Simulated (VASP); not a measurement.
Data:

```xyz
3
Lattice="-0.0481 3.2044 3.2044 3.1564 0.0000 3.1564 3.2044 3.2044 -0.0481" Properties=species:S:1:pos:R:3 pbc="T T T"
Mg     1.5782     1.6022     1.5782
Mg     4.7345     4.8066     4.7345
Ge    -0.0481     3.2044     3.2044
```

Method: PBE GGA, VASP's PBE PAW potentials (set 64) (plane waves; VASP). Settings: 480 eV cut-off, 8×8×8 Γ-centred mesh, Gaussian smearing of 0.050 eV, potentials Mg Ge_d.

Predict the energy per atom (σ→0).

The energy per atom (σ→0) is -2.783 eV/atom.

Only differences to runs with the same potentials and settings are physical.

The compound is Mg2Ge in the antifluorite structure. This cell was strained or had an atom moved on purpose.
